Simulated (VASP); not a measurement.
Crystal: VGa3Co.

```
CELL_PARAMETERS angstrom
3.71194 0.00000 0.00000
1.85597 -10.71457 0.00000
0.00000 0.00000 -3.63868
ATOMIC_POSITIONS crystal
Co 0.20500 0.59000 0.75000
Co 0.79500 0.41000 0.25000
Ga 0.65300 0.69400 0.75000
Ga 0.34700 0.30600 0.25000
Ga 0.32600 0.34800 0.75000
Ga 0.67400 0.65200 0.25000
Ga 0.52500 0.95000 0.75000
Ga 0.47500 0.05000 0.25000
V 0.92800 0.14400 0.75000
V 0.07200 0.85600 0.25000
```

The cell was built by a generator and needn't be a form met in nature.

Base run:

| Item | Value |
| --- | --- |
| Program | VASP 6.6.1 |
| Functional | PBE |
| Potentials or basis | VASP PAW PBE potentials, release 64 (Co, Ga_d, V_sv) |
| Cutoff | 520 eV |
| k mesh | 5 × 5 × 5 |
| Occupations | fermi-dirac, width 0.0211 eV |
| Spin | no spin polarisation |

Its results: band gap on the k mesh none (metal or under the smearing width); pressure 34.8 GPa; largest force 8.770 eV/Å.

Question: The run is repeated on the same cell with these changes: functional from PBE to r2SCAN; further incar settings from ALGO = Fast; EDIFF = 1e-06; NBANDS = 72 to ALGO = Normal; EDIFF = 1e-06; NBANDS = 72. What comes out?

Answer: Band gap on the k mesh none (metal or under the smearing width); pressure 30.6 GPa; largest force 8.575 eV/Å.

Caveats: the pressure on the cell as given is tens of GPa; forces of over 1 eV/Å show positions far from the minimum, so gaps and moduli don't describe the material at rest (some runs); the PAW data sets were made with another functional, which shifts forces and pressure a little (some runs).

Not every run made on this cell is shown here.

Wall time of the runs with 10 atoms in the input: PBE single point, 4.7 min on one MPI rank of Intel Xeon 6975P-C (Granite Rapids); r2SCAN single point, 15 min on one MPI rank of Intel Xeon Platinum 8488C (Sapphire Rapids). Launch command: `mpirun -np 1 vasp_std > vasp.out`. This isn't a like-for-like benchmark. The hosts were shared with other jobs.
